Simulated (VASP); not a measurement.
Computed with r2SCAN meta-GGA, VASP's PBE PAW potentials (set 64) (plane waves; VASP 6.6.1).

VASP input:

### INCAR
```
SIGMA=0.1
EDIFFG=-0.01
EDIFF=1E-6
PREC=Accurate
LWAVE=.FALSE.
LCHARG=.FALSE.
ISMEAR=1   # Methfessel-Paxton
METAGGA=R2SCAN
IBRION=2
LREAL=.FALSE.   # projection in real space or not
LASPH=.TRUE.
NELM=100   # most electronic steps
LMAXMIX=6
ENCUT=400
ALGO=Normal   # blocked Davidson
NSW=60
ISIF=3   # ions, shape and volume
SYSTEM=Gd
LMIXTAU=.TRUE.
```

POSCAR:
```
Gd
1
    0.0000000000     2.5500090000     2.5500090000
    2.5500090000     0.0000000000     2.5500090000
    2.5500090000     2.5500090000     0.0000000000
Gd
1
Direct
  0.0000000000   0.0000000000   0.0000000000
```

File KPOINTS:
```
Automatic
0
G
11 11 11
```

POTCAR, in this order: Gd_3 (PBE.64 set). Program: vasp_std.

What VASP printed:

**OSZICAR**
```
       N       E                     dE             d eps       ncg     rms          rms(c)
DAV:   1    -0.237148796420E+02   -0.23715E+02   -0.39495E+03   896   0.767E+02
DAV:   2    -0.317029841274E+02   -0.79881E+01   -0.76535E+01  1096   0.783E+01
DAV:   3    -0.318906889776E+02   -0.18770E+00   -0.16808E+00  1392   0.934E+00
DAV:   4    -0.318948194793E+02   -0.41305E-02   -0.41184E-02  1064   0.662E-01
DAV:   5    -0.318948532402E+02   -0.33761E-04   -0.33761E-04  1328   0.472E-02    0.174E+01
DAV:   6    -0.304229380077E+02    0.14719E+01   -0.42187E-01   896   0.629E+00    0.946E+00
DAV:   7    -0.306155419795E+02   -0.19260E+00   -0.22290E-01   912   0.516E+00    0.187E+00
DAV:   8    -0.304663281779E+02    0.14921E+00   -0.19238E-01   896   0.428E+00    0.473E-01
DAV:   9    -0.305834976819E+02   -0.11717E+00   -0.10178E-01   896   0.224E+00    0.201E-01
DAV:  10    -0.305861545643E+02   -0.26569E-02   -0.11812E-03  1104   0.327E-01    0.178E-01
DAV:  11    -0.305867314216E+02   -0.57686E-03   -0.81026E-04   928   0.330E-01    0.447E-02
DAV:  12    -0.305865755193E+02    0.15590E-03   -0.22283E-04  1024   0.142E-01    0.462E-02
DAV:  13    -0.305864781400E+02    0.97379E-04   -0.35881E-05  1104   0.560E-02    0.301E-02
DAV:  14    -0.305865068518E+02   -0.28712E-04   -0.18972E-05   944   0.412E-02    0.203E-02
DAV:  15    -0.305865396584E+02   -0.32807E-04   -0.12806E-04   896   0.944E-02    0.170E-02
DAV:  16    -0.305864503910E+02    0.89267E-04   -0.58714E-05   912   0.626E-02    0.969E-03
DAV:  17    -0.305864494096E+02    0.98144E-06   -0.98908E-07  1000   0.974E-03
   1 F= -.30586449E+02 E0= -.30586282E+02  d E =-.305864E+02
       N       E                     dE             d eps       ncg     rms          rms(c)
DAV:   1    -0.306005018812E+02   -0.14051E-01   -0.31908E-01   928   0.473E+00    0.600E-01
DAV:   2    -0.305902097632E+02    0.10292E-01   -0.14582E-02   912   0.119E+00    0.288E-01
DAV:   3    -0.305869329972E+02    0.32768E-02   -0.14687E-02   952   0.104E+00    0.190E-01
DAV:   4    -0.305875956989E+02   -0.66270E-03   -0.42867E-04   976   0.232E-01    0.139E-01
DAV:   5    -0.305875362256E+02    0.59473E-04   -0.26108E-04  1136   0.162E-01    0.224E-02
DAV:   6    -0.305875840535E+02   -0.47828E-04   -0.37026E-04   896   0.219E-01    0.229E-02
DAV:   7    -0.305876740591E+02   -0.90006E-04   -0.12953E-04   928   0.135E-01    0.643E-03
DAV:   8    -0.305876845525E+02   -0.10493E-04   -0.18098E-05   928   0.531E-02    0.150E-03
DAV:   9    -0.305876852650E+02   -0.71249E-06   -0.31698E-07   600   0.558E-03
   2 F= -.30587685E+02 E0= -.30587586E+02  d E =-.123586E-02
       N       E                     dE             d eps       ncg     rms          rms(c)
DAV:   1    -0.305878299448E+02   -0.14539E-03   -0.32042E-03   928   0.474E-01    0.617E-02
DAV:   2    -0.305877304026E+02    0.99542E-04   -0.15220E-04   904   0.121E-01    0.288E-02
DAV:   3    -0.305876922363E+02    0.38166E-04   -0.14483E-04   960   0.103E-01    0.194E-02
DAV:   4    -0.305877011427E+02   -0.89064E-05   -0.44836E-06   984   0.237E-02    0.141E-02
DAV:   5    -0.305876968042E+02    0.43385E-05   -0.30642E-06  1088   0.184E-02    0.242E-03
DAV:   6    -0.305876992762E+02   -0.24721E-05   -0.46628E-06   912   0.257E-02    0.246E-03
DAV:   7    -0.305876992533E+02    0.22900E-07   -0.12841E-06   808   0.139E-02
   3 F= -.30587699E+02 E0= -.30587593E+02  d E =-.124984E-02
```

OUTCAR:
```
------------------------ aborting loop because EDIFF is reached ----------------------------------------
  FORCE on cell =-STRESS in cart. coord.  units (eV):
  Direction    XX          YY          ZZ          XY          YZ          ZX
  --------------------------------------------------------------------------------------
  Total        0.0014021      0.0014021      0.0014021     -0.0000000      0.0000000      0.0000000
  in kB        0.0689663      0.0689663      0.0689663     -0.0000000      0.0000000      0.0000000
  external PRESSURE =       0.0689663 kB  Pullay stress =       0.0000000 kB
  volume of cell :       32.57
      direct lattice vectors                 reciprocal lattice vectors
    -0.000000000  2.534805423  2.534805423    -0.197253799  0.197253799  0.197253799
     2.534805423 -0.000000000  2.534805423     0.197253799 -0.197253799  0.197253799
     2.534805423  2.534805423  0.000000000     0.197253799  0.197253799 -0.197253799
 POSITION                                       TOTAL-FORCE (eV/Angst)
 -----------------------------------------------------------------------------------
      0.00000      0.00000      0.00000         0.000000      0.000000     -0.000000
 -----------------------------------------------------------------------------------
    total drift:                               -0.000000     -0.000000     -0.000000
  FREE ENERGIE OF THE ION-ELECTRON SYSTEM (eV)
  ---------------------------------------------------
  free  energy   TOTEN  =       -30.5876992533 eV

  energy  without entropy=      -30.5873817054  energy(sigma->0) =      -30.58759340

 reached required accuracy - stopping structural energy minimisation
```
(Selected blocks of OUTCAR.)

### CONTCAR
```
Gd
   1.00000000000000
    -0.0000000000000000    2.5348054230999617    2.5348054230999617
     2.5348054230999617   -0.0000000000000000    2.5348054230999617
     2.5348054230999617    2.5348054230999617    0.0000000000000000
  Gd
     1
Direct
     0.0000000000000000    0.0000000000000000    0.0000000000000000
```

### OUTCAR
```
 val. band max:        3.2698553190   @ k =   0.3636   0.2727   0.0909

 cond. band min:       3.3405658263   @ k =  -0.2727   0.4545   0.1818


 Fermi energy:         3.3283954549

 k-point     1 :       0.0000    0.0000    0.0000
  band No.  band energies     occupation
      1     -18.9968      2.00000
      2     -18.9968      2.00000
      3     -18.9968      2.00000
      4      -1.6809      2.00000
      5       5.2969     -0.00000
      6       5.2969     -0.00000
      7       5.2969     -0.00000
      8       6.6661      0.00000

 k-point     2 :       0.0909    0.0000    0.0000
  band No.  band energies     occupation
      1     -19.0658      2.00000
      2     -19.0051      2.00000
      3     -19.0051      2.00000
      4      -1.4417      2.00000
      5       5.0229     -0.00000
      6       5.4082      0.00000
      7       5.4082      0.00000
      8       6.6658      0.00000

 k-point     3 :       0.1818    0.0000    0.0000
  band No.  band energies     occupation
      1     -19.2461      2.00000
      2     -19.0272      2.00000
      3     -19.0272      2.00000
      4      -0.7860      2.00000
      5       4.4592     -0.00000
      6       5.6026      0.00000
      7       5.6026      0.00000
      8       6.6651      0.00000

 k-point     4 :       0.2727    0.0000    0.0000
  band No.  band energies     occupation
      1     -19.4727      2.00000
      2     -19.0560      2.00000
      3     -19.0560      2.00000
      4       0.0828      2.00000
      5       4.0232     -0.00000
      6       5.5372      0.00000
      7       5.5373      0.00000
      8       6.6632      0.00000

 k-point     5 :       0.3636    0.0000    0.0000
  band No.  band energies     occupation
      1     -19.6725      2.00000
      2     -19.0822      2.00000
      3     -19.0822      2.00000
      4       0.7975      2.00000
      5       4.0201     -0.00000
      6       5.2824     -0.00000
      7       5.2824     -0.00000
...
```

The 4f electrons are frozen in the core of the lanthanide potential, so 4f levels and their magnetism are missing. The run isn't spin-polarised, though real Gd is ferromagnetic. The result is a metal: the printed valence band maximum and conduction band minimum are only the levels on the k-mesh next to the Fermi energy, not the edges of a gap.

The structure was generated: Gd was put into the fcc type (Fm-3m), which need not be its known phase. This run relaxes it. Symmetry was kept, so distortions that lower it aren't found.
